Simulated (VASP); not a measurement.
# YAu2 (P4/mmm) in VASP: notebook

One crystal, YAu2, is run at these levels: PBE; tasks: single point, relaxation of cell and atoms.

Everything below comes from runs of VASP 6.6.1. Logs are shortened: lines on timing, memory, paths and dates and some standing lists are left out, and cuts for length are marked.

## Step 1: The cell of the first run

It takes space group P4/mmm (No. 123, tetragonal). Conventional cell: a = 4.250 Å, b = 4.250 Å, c = 4.211 Å, α = 90.00°, β = 90.00°, γ = 90.00°. Y (site symmetry 4/mmm) has 8 Au at 2.99 Å as nearest neighbours. Au (site symmetry mmm) has 4 Y at 2.99 Å and 4 Au at 3.01 Å as nearest neighbours. Around Au (site symmetry mmm) lie 4 Y at 2.99 Å and 4 Au at 3.01 Å.

The cell was built by a generator and needn't be a form met in nature.

## Step 2: Single point, PBE (cell x2)

File INCAR:

```
PREC = Accurate
ENCUT = 520
EDIFF = 1E-6
ISMEAR = 0
SIGMA = 0.2
LREAL = F
LASPH = T
NELM = 100
ALGO = Normal
ISIF = 2
LWAVE = F
LCHARG = F
GGA = PE
NBANDS = 42
```

File KPOINTS:

```
Automatic mesh
0
Gamma
  6 6 4
```

File POSCAR:

```
YAu2
1.0
    0.0000000000      0.0000000000     -4.2109874290
    0.0000000000     -4.2499796870      0.0000000000
   -8.4999593739      0.0000000000      0.0000000000
Y Au
2 4
Direct
    1.0000000000      1.0000000000      1.0000000000
    1.0000000000      1.0000000000      0.5000000000
    0.5000000000      0.5000000000      0.5000000000
    0.5000000000      0.5000000000      0.0000000000
    0.5000000000      1.0000000000      0.7500000000
    0.5000000000      1.0000000000      0.2500000000
```

Potentials or basis: VASP PAW PBE potentials, release 64 (Y_sv, Au).

On the command line:

```sh
cat potpaw_PBE.64/Y_sv/POTCAR potpaw_PBE.64/Au/POTCAR > POTCAR
mpirun -np 1 vasp_std > vasp.out
```

OUTCAR:

```text
PREC = Accurate
   ENCUT = 520
   EDIFF = 1E-6
   ISMEAR = 0
   LREAL = F
   LASPH = T
   NELM = 100
   ISIF = 2
   GGA = PE

 ion  position               nearest neighbor table
   1  0.000  0.000  0.000-   5 2.99   6 2.99   5 2.99   6 2.99   4 2.99   4 2.99   4 2.99   4 2.99
                             2 4.25   2 4.25
   2  0.000  0.000  0.500-   5 2.99   6 2.99   5 2.99   6 2.99   3 2.99   3 2.99   3 2.99   3 2.99
                             1 4.25   1 4.25
   3  0.500  0.500  0.500-   2 2.99   2 2.99   2 2.99   2 2.99   5 3.01   6 3.01   6 3.01   5 3.01

   4  0.500  0.500  0.000-   1 2.99   1 2.99   1 2.99   1 2.99   5 3.01   6 3.01   6 3.01   5 3.01

   5  0.500  0.000  0.750-   1 2.99   2 2.99   1 2.99   2 2.99   3 3.01   4 3.01   3 3.01   4 3.01

   6  0.500  0.000  0.250-   1 2.99   2 2.99   1 2.99   2 2.99   3 3.01   4 3.01   3 3.01   4 3.01

  LATTYP: Found a simple orthorhombic cell.
 ALAT       =     4.2109874290
 B/A-ratio  =     1.0092596472
 C/A-ratio  =     2.0185192944

  Lattice vectors:

 A1 = (   0.0000000000,   0.0000000000,  -4.2109874290)
 A2 = (   0.0000000000,  -4.2499796870,   0.0000000000)
 A3 = (  -8.4999593739,   0.0000000000,   0.0000000000)

Analysis of symmetry for initial positions (statically):
=====================================================================
 Subroutine PRICEL returns following result:

  LATTYP: Found a simple tetragonal cell.
 ALAT       =     4.2499796870
 C/A-ratio  =     0.9908253072

  Lattice vectors:

 A1 = (   0.0000000000,  -4.2499796870,   0.0000000000)
 A2 = (  -4.2499796869,   0.0000000000,   0.0000000000)
 A3 = (   0.0000000000,   0.0000000000,  -4.2109874290)

   2 primitive cells build up your supercell.

 Routine SETGRP: Setting up the symmetry group for a
 simple orthorhombic supercell.

 Subroutine GETGRP returns: Found  8 space group operations
 (whereof  8 operations were pure point group operations)
 out of a pool of  8 trial point group operations.

The static configuration has the point symmetry D_2h.

Analysis of symmetry for dynamics (positions and initial velocities):
=====================================================================
 Subroutine PRICEL returns following result:

  LATTYP: Found a simple tetragonal cell.
 ALAT       =     4.2499796870
 C/A-ratio  =     0.9908253072

  Lattice vectors:

 A1 = (   0.0000000000,  -4.2499796870,   0.0000000000)
 A2 = (  -4.2499796869,   0.0000000000,   0.0000000000)
 A3 = (   0.0000000000,   0.0000000000,  -4.2109874290)

   2 primitive cells build up your supercell.

 Routine SETGRP: Setting up the symmetry group for a
 simple orthorhombic supercell.

 Subroutine GETGRP returns: Found  8 space group operations
 (whereof  8 operations were pure point group operations)
 out of a pool of  8 trial point group operations.

The dynamic configuration has the point symmetry D_2h.

 Subroutine INISYM returns: Found  8 space group operations
 (whereof  8 operations are pure point group operations),
 and found     2 'primitive' translations

----------------------------------------------------------------------------------------

                                     Primitive cell

  volume of cell :      76.0602

  direct lattice vectors                    reciprocal lattice vectors
     0.000000000 -4.249979687  0.000000000     0.000000000 -0.235295242  0.000000000
    -4.249979687  0.000000000  0.000000000    -0.235295242  0.000000000  0.000000000
     0.000000000  0.000000000 -4.210987429     0.000000000  0.000000000 -0.237473993

  length of vectors
     4.249979687  4.249979687  4.210987429     0.235295242  0.235295242  0.237473993

  position of ions in fractional coordinates (direct lattice)
     0.000000000  0.000000000  0.000000000
     0.500000000  0.000000000  0.500000000
     0.000000000  0.500000000  0.500000000

  ion indices of the primitive-cell ions
   primitive index   ion index
                 1           1
                 2           4
                 3           5

----------------------------------------------------------------------------------------

 KPOINTS: Automatic mesh

Automatic generation of k-mesh.
 Grid dimensions read from file:
 generate k-points for:    6    6    4

 Generating k-lattice:

  Cartesian coordinates                     Fractional coordinates (reciprocal lattice)
     0.000000000  0.000000000 -0.039578999     0.166666667  0.000000000  0.000000000
     0.000000000 -0.039215874  0.000000000     0.000000000  0.166666667  0.000000000
    -0.029411905  0.000000000  0.000000000     0.000000000  0.000000000  0.250000000

  Length of vectors
     0.039578999  0.039215874  0.029411905

  Shift w.r.t. Gamma in fractional coordinates (k-lattice)
     0.000000000  0.000000000  0.000000000

 Subroutine IBZKPT returns following result:
 ===========================================

 Found     48 irreducible k-points:

 Following reciprocal coordinates:
            Coordinates               Weight
  0.000000  0.000000  0.000000      1.000000
  0.166667  0.000000  0.000000      2.000000
  0.333333  0.000000  0.000000      2.000000
  0.500000  0.000000  0.000000      1.000000
  0.000000  0.166667  0.000000      2.000000
  0.166667  0.166667  0.000000      4.000000
[... 16 lines left out ...]
  0.333333  0.166667  0.250000      8.000000
  0.500000  0.166667  0.250000      4.000000
 [... further k-points ...]
   k-points           NKPTS =     48   k-points in BZ     NKDIM =     48   number of bands    NBANDS=     42
   number of dos      NEDOS =    301   number of ions     NIONS =      6
   total plane-waves  NPLWV =  65536
   dimension x,y,z NGX =    32 NGY =   32 NGZ =   64
   dimension x,y,z NGXF=    64 NGYF=   64 NGZF=  128
   ions per type =               2   4
   NGX,Y,Z   is equivalent  to a cutoff of  12.63, 12.52, 12.52 a.u.
   NGXF,Y,Z  is equivalent  to a cutoff of  25.27, 25.03, 25.03 a.u.
 SYSTEM =  unknown system
   PREC   = accura    normal or accurate (medium, high low for compatibility)
   ISTART =      0    job   : 0-new  1-cont  2-samecut
   ICHARG =      2    charge: 1-file 2-atom 10-const
   ISPIN  =      1    spin polarized calculation?
   LNONCOLLINEAR =      F non collinear calculations
   LSORBIT =      F    spin-orbit coupling
   LASPH  =      T    aspherical Exc in radial PAW
   ENCUT  =  520.0 eV  38.22 Ry    6.18 a.u.   7.83  7.90 15.80*2*pi/ulx,y,z
   NELM   =    100;   NELMIN=  2; NELMDL= -5     # of ELM steps
   EDIFF  = 0.1E-05   stopping-criterion for ELM
   LREAL  =      F    real-space projection
   EDIFFG = 0.1E-04   stopping-criterion for IOM
   NSW    =      0    number of steps for IOM
   IBRION =     -1    ionic relax: 0-MD 1-quasi-New 2-CG
   NFREE  =      0    steps in history (QN), initial steepest desc. (CG)
   ISIF   =      2    stress and relaxation
   ISYM   =      2    0-nonsym 1-usesym 2-fastsym
   POTIM  = 0.5000    time-step for ionic-motion
   TEBEG  =    0.0;   TEEND  =   0.0 temperature during run
   PSTRESS=    0.0 pullay stress
   NELECT =      66.0000    total number of electrons
   NUPDOWN=      -1.0000    fix difference up-down
   EMIN   =  10.00;   EMAX   =-10.00  energy-range for DOS
   EFERMI =   0.00;   METHOD = LEGACY
   ISMEAR =     0;   SIGMA  =   0.20  broadening in eV -4-tet -1-fermi 0-gaus
   EFERMI_NEDOS =   21; number of points for ismear=-14 and -15
   IALGO  =     38    algorithm
   IMIX   =      4    mixing-type and parameters
     AMIX     =   0.40;   BMIX     =  1.00
     AMIX_MAG =   1.60;   BMIX_MAG =  1.00
  volume/ion in A,a.u.               =      25.35       171.09
  Fermi-wavevector in a.u.,A,eV,Ry     =   1.239349  2.342030 20.898355  1.535986
  Thomas-Fermi vector in A             =   2.373836
   LORBIT       =      0    0 simple, 1 ext, 2 COOP (PROOUT), +10 PAW based schemes
   GGA     = PE    functional components
   LHFCALC =     F    Hartree Fock is set to
   AEXX    =    0.0000 exact exchange contribution
   IVDW    =     0    specifies the selected vdW correction
   LEPSILON=     F    determine dielectric tensor
   LRPA    =     F    only Hartree local field effects (RPA)
 non-spin polarized calculation
 Gauss-broadening in eV      SIGMA  =   0.20
  energy-cutoff  :      520.00
  volume of cell :      152.12
 maximum number of plane-waves:      4124
 NGX is ok and might be reduce to    32
   NGX = 15   NGY = 15   NGZ = 31

 number of electron      66.0000014 magnetization

 Free energy of the ion-electron system (eV)
  ---------------------------------------------------
  ext. energy  EPLUGINS =         0.00000000
  ---------------------------------------------------
  free energy    TOTEN  =       -28.65264810 eV

  energy without entropy =      -28.58806862  energy(sigma->0) =      -28.62035836

 E-fermi :   5.2438     XC(G=0): -10.2929

 val. band max:        5.2329884763   @ k =   0.3333   0.5000   0.0000
 cond. band min:       5.2642503056   @ k =   0.5000   0.0000   0.0000
 fundamental gap:      0.0312618293
 Fermi energy:         5.2437833476

 k-point     1 :       0.0000    0.0000    0.0000
  band No.  band energies     occupation
      1     -38.1857      2.00000
      2     -38.1828      2.00000
      3     -18.2194      2.00000
      4     -18.1503      2.00000
      5     -18.1488      2.00000
      6     -18.1470      2.00000
[... 34 lines left out ...]
     41       8.3086      0.00000
     42       9.2338      0.00000

 k-point     2 :       0.1667    0.0000    0.0000
  band No.  band energies     occupation
      1     -38.1847      2.00000
      2     -38.1821      2.00000
      3     -18.2137      2.00000
      4     -18.1525      2.00000
      5     -18.1510      2.00000
      6     -18.1489      2.00000
[... 34 lines left out ...]
     41       8.2545      0.00000
     42       8.4111      0.00000

 k-point     3 :       0.3333    0.0000    0.0000
  band No.  band energies     occupation
      1     -38.1826      2.00000
      2     -38.1808      2.00000
      3     -18.2025      2.00000
      4     -18.1940      2.00000
      5     -18.1784      2.00000
      6     -18.1569      2.00000
[... 897 lines left out ...]
      4     -18.1901      2.00000
      5     -18.1780      2.00000
      6     -18.1667      2.00000
[... 34 lines left out ...]
     41       8.4557      0.00000
     42       8.7611      0.00000

 k-point    24 :       0.5000    0.1667    0.2500
  band No.  band energies     occupation
      1     -38.1810      2.00000
      2     -38.1800      2.00000
      3     -18.2099      2.00000
      4     -18.1933      2.00000
      5     -18.1898      2.00000
      6     -18.1683      2.00000
[... 34 lines left out ...]
     41       8.1738      0.00000
     42       8.5126      0.00000

 [... further k-points ...]

------------------------ aborting loop because EDIFF is reached ----------------------------------------

  FORCE on cell =-STRESS in cart. coord.  units (eV):
  Direction    XX          YY          ZZ          XY          YZ          ZX
  --------------------------------------------------------------------------------------
  -------------------------------------------------------------------------------------
  Total       -0.2764342      0.1099252     -0.1200118      0.0000000      0.0000000      0.0000000
  in kB       -2.9114855      1.1577639     -1.2639998      0.0000000      0.0000000      0.0000000
  external PRESSURE =      -1.0059071 kB  Pullay stress =       0.0000000 kB

 VOLUME and BASIS-vectors are now :
 -----------------------------------------------------------------------------
  energy-cutoff  :      520.00
  volume of cell :      152.12
      direct lattice vectors                 reciprocal lattice vectors
     0.000000000  0.000000000 -4.210987429     0.000000000  0.000000000 -0.237473993
     0.000000000 -4.249979687  0.000000000     0.000000000 -0.235295242  0.000000000
    -8.499959374  0.000000000  0.000000000    -0.117647621  0.000000000  0.000000000

 POSITION                                       TOTAL-FORCE (eV/Angst)
 -----------------------------------------------------------------------------------
      0.00000      0.00000      0.00000        -0.000000      0.000000      0.000000
     -4.24998      0.00000      0.00000        -0.000000      0.000000     -0.000000
     -4.24998     -2.12499     -2.10549         0.000000      0.000000     -0.000000
      0.00000     -2.12499     -2.10549         0.000000      0.000000     -0.000000
     -6.37497      0.00000     -2.10549        -0.000000     -0.000000     -0.000000
     -2.12499      0.00000     -2.10549        -0.000000     -0.000000     -0.000000
 -----------------------------------------------------------------------------------
    total drift:                                0.000000     -0.000000     -0.000000

  FREE ENERGIE OF THE ION-ELECTRON SYSTEM (eV)
  ---------------------------------------------------
  free  energy   TOTEN  =       -28.6526480966 eV

  energy  without entropy=      -28.5880686211  energy(sigma->0) =      -28.62035836
```

Run time: 2.9 min. Hardware: 1 thread of AMD EPYC 9R45 (Zen 5), shared host; peak memory 0.38 GiB.

Results:

```
Free energy            : -28.6526 eV
Pressure               : -0.1 GPa
Band gap on the k mesh : none (metal or under the smearing width)
```

Spin-orbit coupling is left out, which matters for the levels of Au.

## Step 3: Single point, PBE (ordered superstructure of fcc with vacancies (P4/mmm, No. 123))

File INCAR:

```
ALGO     = Normal         # electronic algorithm
EDIFF    = 1E-6           # SCF threshold, eV
ENCUT    = 520            # plane-wave cutoff, eV
GGA      = PE             # functional
ISIF     = 2              # what is computed and relaxed
ISMEAR   = 0              # smearing method
LASPH    = T              # aspherical terms in the spheres
LCHARG   = F              # write CHGCAR
LREAL    = F              # projectors in reciprocal space
LWAVE    = F              # write WAVECAR
NBANDS   = 24             # bands
NELM     = 100            # most SCF steps
PREC     = Accurate       # precision mode
SIGMA    = 0.1            # smearing width, eV
```

File KPOINTS:

```
k-points
0
Gamma
  4 4 4
```

File POSCAR:

```
YAu2
1.0
    4.3966782440      0.0000000000      0.0000000000
    0.0000000000      4.3966782440      0.0000000000
    0.0000000000      0.0000000000      3.9763662794
Y Au
1 2
Direct
    0.0000000000      0.0000000000      0.0000000000
    0.0000000000      0.5000000000      0.5000000000
    0.5000000000      0.0000000000      0.5000000000
```

Potentials or basis: VASP PAW PBE potentials, release 64 (Y_sv, Au).

On the command line:

```sh
cat potpaw_PBE.64/Y_sv/POTCAR potpaw_PBE.64/Au/POTCAR > POTCAR
mpirun -np 1 vasp_std > vasp.out
```

It took 23 s on 1 thread of AMD EPYC 9R45 (Zen 5), shared host; peak memory 0.18 GiB.

Results (log left out):

```yaml
Free_energy: -14.3385 eV
Pressure: -0.2 GPa
Band_gap_on_the_k_mesh: none (metal or under the smearing width)
```

Levels at points of the mesh, in eV from the Fermi level:
```csv
k point,band 13,band 14,band 15,band 16,band 17,band 18,band 19,band 20
"(0.00, 0.00, 0.00)",-3.64,-3.24,-2.45,0.18,2.26,2.26,2.31,3.11
"(0.50, 0.00, 0.00)",-4.02,-4.00,-3.85,-3.32,1.42,1.49,1.89,2.77
"(0.50, 0.50, 0.00)",-3.84,-3.33,-2.53,-1.49,-0.86,-0.86,1.19,1.19
"(0.00, 0.00, 0.50)",-3.56,-3.18,-2.46,-2.44,-0.27,-0.16,-0.16,2.56
"(0.50, 0.00, 0.50)",-4.05,-3.76,-3.61,-2.47,-1.03,0.97,1.25,2.59
"(0.50, 0.50, 0.50)",-3.75,-3.43,-0.96,-0.96,0.22,1.15,1.41,1.41
```

Caveat: the k mesh is coarse (spacing up to 0.40 Å⁻¹), so the values aren't converged. Spin-orbit coupling is left out, which matters for the levels of Au.

[end of part 1 of 2]
